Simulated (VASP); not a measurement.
Data:

```xyz
64
Lattice="10.9371 0.0000 0.0000 0.0000 10.9371 0.0000 0.0000 0.0000 10.9371" Properties=species:S:1:pos:R:3 pbc="T T T"
Si     5.4685     0.0000     0.0000
Si     6.8357     1.3671     1.3671
Si     8.2028     2.7343     0.0000
Si     9.5699     4.1014     1.3671
Si     8.2028     0.0000     2.7343
Si     9.5699     1.3671     4.1014
Si     0.0000     0.0000     0.0000
Si     1.3671     1.3671     1.3671
Si     2.7343     2.7343     0.0000
Si     4.1014     4.1014     1.3671
Si     5.4685     5.4685     0.0000
Si     6.8357     6.8357     1.3671
Si     8.2028     8.2028     0.0000
Si     9.5699     9.5699     1.3671
Si     2.7343     0.0000     2.7343
Si     4.1014     1.3671     4.1014
Si     5.4685     2.7343     2.7343
Si     6.8404     4.1485     4.1414
Si     8.2028     5.4685     2.7343
Si     9.5699     6.8357     4.1014
Si     5.4685     0.0000     5.4685
Si     6.8357     1.3671     6.8357
Si     8.2028     2.7343     5.4685
Si     9.5699     4.1014     6.8357
Si     8.2028     0.0000     8.2028
Si     9.5699     1.3671     9.5699
Si     0.0000     5.4685     0.0000
Si     1.3671     6.8357     1.3671
Si     2.7343     8.2028     0.0000
Si     4.1014     9.5699     1.3671
Si     0.0000     2.7343     2.7343
Si     1.3671     4.1014     4.1014
Si     2.7343     5.4685     2.7343
Si     4.1121     6.8549     4.1055
Si     5.4685     8.2028     2.7343
Si     6.8357     9.5699     4.1014
Si     0.0000     0.0000     5.4685
Si     1.3671     1.3671     6.8357
Si     2.7343     2.7343     5.4685
Si     4.1136     4.1486     6.8524
Si     6.8117     6.7944     6.8532
Si     8.2028     8.2028     5.4685
Si     9.5699     9.5699     6.8357
Si     2.7343     0.0000     8.2028
Si     4.1014     1.3671     9.5699
Si     5.4685     2.7343     8.2028
Si     6.8357     4.1014     9.5699
Si     8.2028     5.4685     8.2028
Si     9.5699     6.8357     9.5699
Si     0.0000     8.2028     2.7343
Si     1.3671     9.5699     4.1014
Si     0.0000     5.4685     5.4685
Si     1.3671     6.8357     6.8357
Si     2.7343     8.2028     5.4685
Si     4.1014     9.5699     6.8357
Si     0.0000     2.7343     8.2028
Si     1.3671     4.1014     9.5699
Si     2.7343     5.4685     8.2028
Si     4.1014     6.8357     9.5699
Si     5.4685     8.2028     8.2028
Si     6.8357     9.5699     9.5699
Si     0.0000     8.2028     8.2028
Si     1.3671     9.5699     9.5699
Ge     5.4632     5.4408     5.5074
```
Cell charge -2.

These are PBE GGA, VASP's PBE PAW potentials (set 64) (plane waves; VASP) values and carry that method's errors. Numerical set-up: PREC = Normal, LREAL = Auto, ISYM = 0, NELECT = 258.0, EDIFF = 1E-5, 400 eV cut-off, 1×1×1 Γ-centred mesh, Gaussian smearing of 0.050 eV, potentials Si Ge.

The cell is charged, with a uniform compensating background. The supercell is sampled at Γ alone, which is coarse: total energies, pressure and levels can be off, energies of defects by several tenths of an eV.

### Question
The ions are relaxed. Predict the relaxed structure.

### Answer

```xyz
64
Lattice="10.9371 0.0000 0.0000 0.0000 10.9371 0.0000 0.0000 0.0000 10.9371" Properties=species:S:1:pos:R:3 pbc="T T T"
Si     5.4686     0.0017     0.0033
Si     6.8453     1.3762     1.3783
Si     8.2027     2.7341     0.0028
Si     9.5608     4.0920     1.3778
Si     8.2027     0.0009     2.7362
Si     9.5623     1.3762     4.0923
Si     0.0001     0.0000    10.9369
Si     1.3783     1.3784     1.3780
Si     2.7359     2.7355     0.0006
Si     4.0917     4.0911     1.3808
Si     5.4682     5.4679     0.0019
Si     6.8464     6.8465     1.3785
Si     8.2023     8.2024    10.9362
Si     9.5591     9.5591     1.3783
Si     2.7360     0.0015     2.7364
Si     4.0925     1.3816     4.0926
Si     5.4730     2.7318     2.7318
Si     6.8741     4.0675     4.0681
Si     8.2080     5.4679     2.7305
Si     9.5589     6.8472     4.0919
Si     5.4685     0.0003     5.4686
Si     6.8458     1.3792     6.8460
Si     8.2087     2.7296     5.4673
Si     9.5597     4.0906     6.8470
Si     8.2017    10.9370     8.2023
Si     9.5591     1.3783     9.5591
Si    10.9362     5.4686     0.0039
Si     1.3754     6.8454     1.3769
Si     2.7344     8.2033     0.0029
Si     4.0921     9.5629     1.3770
Si     0.0002     2.7357     2.7356
Si     1.3799     4.0917     4.0918
Si     2.7301     5.4718     2.7301
Si     4.0631     6.8767     4.0640
Si     5.4674     8.2091     2.7291
Si     6.8466     9.5583     4.0923
Si    10.9352    10.9367     5.4694
Si     1.3748     1.3744     6.8450
Si     2.7285     2.7295     5.4730
Si     4.0569     4.0624     6.8835
Si     6.8754     6.8746     6.8821
Si     8.2068     8.2065     5.4729
Si     9.5602     9.5615     6.8453
Si     2.7354     0.0013     8.2026
Si     4.0920     1.3750     9.5636
Si     5.4667     2.7275     8.2114
Si     6.8467     4.0900     9.5611
Si     8.2116     5.4689     8.2128
Si     9.5638     6.8458     9.5637
Si     0.0015     8.2032     2.7358
Si     1.3752     9.5639     4.0923
Si     0.0001     5.4686     5.4685
Si     1.3776     6.8474     6.8459
Si     2.7279     8.2104     5.4667
Si     4.0913     9.5590     6.8466
Si     0.0019     2.7347     8.2030
Si     1.3737     4.0919     9.5655
Si     2.7240     5.4698     8.2142
Si     4.0908     6.8477     9.5616
Si     5.4703     8.2114     8.2126
Si     6.8456     9.5646     9.5644
Si    10.9357     8.2030     8.2021
Si     1.3783     9.5591     9.5590
Ge     5.4637     5.4701     5.4776
```
Cell charge -2.

### Question
How much energy does the relaxation gain?

### Answer
The energy (σ→0) changes by -4.6 meV/atom, in 11 ionic steps.

The cell is a supercell with a defect, built from Si (diamond): Ge_Si, charge -2. Ge is isovalent with Si and brings no deep level into the gap, so the two extra electrons sit in conduction-band-like states: this is a hypothetical charge state, not a charged defect centre. The start has Ge and its neighbours shifted off their lattice sites, and part of the energy gain comes from undoing that. The run is not spin-polarised, so no state with unpaired spins was tried.
